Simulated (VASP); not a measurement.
Wanted: the native input for a VASP 6.6.1 run.

```
Task                   : single point
Functional             : PBE
Potentials or basis    : VASP PAW PBE potentials, release 64 (Eu, Cl)
Cutoff                 : 520 eV
k mesh                 : 5 × 5 × 5
Occupations            : gaussian, width 0.05 eV
Spin                   : collinear spin, typed start
Starting moments       : [7.0, 0.0, 0.0] μB
Hubbard terms          : Eu f U = 8.0 eV
Dipole correction      : no
Further INCAR settings : ALGO = Normal; EDIFF = 1e-06; NBANDS = 26
```

The structure of EuCl2 lies in POSCAR:

```
EuCl2
1.0
    2.1892146500      1.2639436700      6.6188204000
   -2.1892146500      1.2639436700      6.6188204000
    0.0000000000     -2.5278873400      6.6188204000
Eu Cl
1 2
Direct
    0.0000000000      0.0000000000      0.0000000000
    0.2520000000      0.2520000000      0.2520000000
    0.7480000000      0.7480000000      0.7480000000
```

The cell was built by a generator and needn't be a form met in nature.

The input as run:

INCAR

```
SYSTEM = EuCl2
  PREC = Accurate
  ENCUT = 520
  EDIFF = 1E-6
  ISMEAR = 0
  SIGMA = 0.05
  LREAL = .False.
  LASPH = .True.
  NELM = 150
  ALGO = Normal
  ISIF = 2
  LWAVE = .False.
  LCHARG = .True.
  ISPIN = 2
  MAGMOM = 7 0 0
  LORBIT = 11
  LMAXMIX = 6
  LDAU = .True.
  LDAUTYPE = 2
  LDAUL = 3 -1
  LDAUU = 8 0
  LDAUJ = 0 0
  LDAUPRINT = 1
  GGA = PE
  LELF = .True.
  LVHAR = .True.
  NBANDS = 26
```

KPOINTS

```
Automatic mesh
0
Gamma
  5 5 5
  0 0 0
```

Potentials or basis: VASP PAW PBE potentials, release 64 (Eu, Cl).

Launch:

```console
$ cat potpaw_PBE.64/Eu/POTCAR potpaw_PBE.64/Cl/POTCAR > POTCAR
$ mpirun -np 1 vasp_std > vasp.out
```

Results of the run:

| Quantity | Value |
| --- | --- |
| Pressure | -1.8 GPa |
| Largest force | 0.598 eV/Å |
| Band gap on the k mesh | 3.86 eV, direct |
| Net moment | 7.00 μB per cell |
| Site moments | Eu +6.75; Cl -0.03 μB |
| Valence electrons inside the program's atomic spheres | Eu 14.85; Cl 5.13 |

Caveat: spin-orbit coupling is left out, which moves the levels of the heavy elements; an odd mesh through Γ misses points on the zone boundary, where band edges often lie; a cell with one magnetic atom can't hold antiferromagnetic order, which such compounds often take.

Run time: 5 min on 1 thread of Intel(R) Xeon(R) Platinum 8488C (Sapphire Rapids), on a shared host, peak memory 0.55 GiB.
